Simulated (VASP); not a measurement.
These are PBE GGA, VASP's PBE PAW potentials (set 64) (plane waves; VASP 6.6.1) settings.

VASP input:

### INCAR
```
ALGO=Normal
EDIFF=1E-6
EDIFFG=-0.02
ENCUT=500
GGA=PE
IBRION=2
ISIF=3
ISMEAR=1
LASPH=.TRUE.
LCHARG=.FALSE.
LMAXMIX=4
LREAL=.FALSE.
LWAVE=.FALSE.
NELM=100
NSW=40
PREC=Accurate
PSTRESS=450
SIGMA=0.1
SYSTEM=SnTe
```

**POSCAR**
```
SnTe
1
    0.0000000000     2.8561970222     2.8561970222
    2.8561970222     0.0000000000     2.8561970222
    2.8561970222     2.8561970222     0.0000000000
Sn Te
1 1
Direct
  0.0000000000   0.0000000000   0.0000000000
  0.5000000000   0.5000000000   0.5000000000
```

**KPOINTS**
```
Regular mesh
0
Gamma
 11 11 11
0 0 0
```

POTCAR, in this order: Sn_d Te (PBE.64 set). Program: vasp_std.

Problem. What will the output report for the number of irreducible k-points (NKPTS), largest plane-wave count, number of space-group operations, FFT grid (NGX, NGY, NGZ)?

Solution. 
```
Item                                          Result
--------------------------------------  ------------
number of irreducible k-points (NKPTS)            56
largest plane-wave count                        1243
number of space-group operations                  48
FFT grid (NGX, NGY, NGZ)                30 × 30 × 30
```

The compound is SnTe in the rock salt structure, which distorts at low temperature. This run relaxes it under an external pressure of 45 GPa, where real SnTe has left the rock salt structure, so the compressed cell is hypothetical. Symmetry was kept, so distortions that lower it aren't found.
